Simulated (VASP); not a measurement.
These are PBEsol GGA, VASP's PBE PAW potentials (set 64) (plane waves; VASP) values and carry that method's errors.

A VASP calculation is set up with these files.

INCAR:
```
SYSTEM = SnS
PREC = Accurate
ENCUT = 400
EDIFF = 1E-6
NELM = 100
ALGO = Normal
LREAL = .FALSE.
LASPH = .TRUE.
ISMEAR = 0
SIGMA = 0.05
GGA = PS
LMAXMIX = 4
LWAVE = .FALSE.
LCHARG = .FALSE.
IBRION = 2
ISIF = 3
NSW = 60
EDIFFG = -0.02
```

KPOINTS:
```
Automatic mesh
0
Gamma
5 5 5
0 0 0
```

File POSCAR:
```
SnS
1.0
  2.0190687866  -5.6998527595   0.0000000000
  2.0190687866   5.6998527595   0.0000000000
  0.0000000000   0.0000000000   4.0312723238
Sn S
2 2
Direct
  0.8761611748   0.1238388252   0.2500000000
  0.1238388252   0.8761611748   0.7500000000
  0.6491446330   0.3508553670   0.2500000000
  0.3508553670   0.6491446330   0.7500000000
```

POTCAR, in this order: Sn_d S (PBE.64 set). Program: vasp_std.

**Question.** What will the output report for the number of irreducible k-points (NKPTS), number of bands (NBANDS), largest plane-wave count, number of space-group operations, FFT grid (NGX, NGY, NGZ)?

**Answer.** 
```json
{
  "number of irreducible k-points (NKPTS)": "27",
  "number of bands (NBANDS)": "24",
  "largest_plane_wave_count": "1702",
  "number_of_space_group_operations": "8",
  "FFT grid (NGX, NGY, NGZ)": "40 × 40 × 28"
}
```

The structure comes from a measured SnS entry (Cmcm) of the Crystallography Open Database, whose conditions weren't checked. This run relaxes it. Symmetry was kept, so distortions that lower it aren't found. The start is the result of an earlier pass.
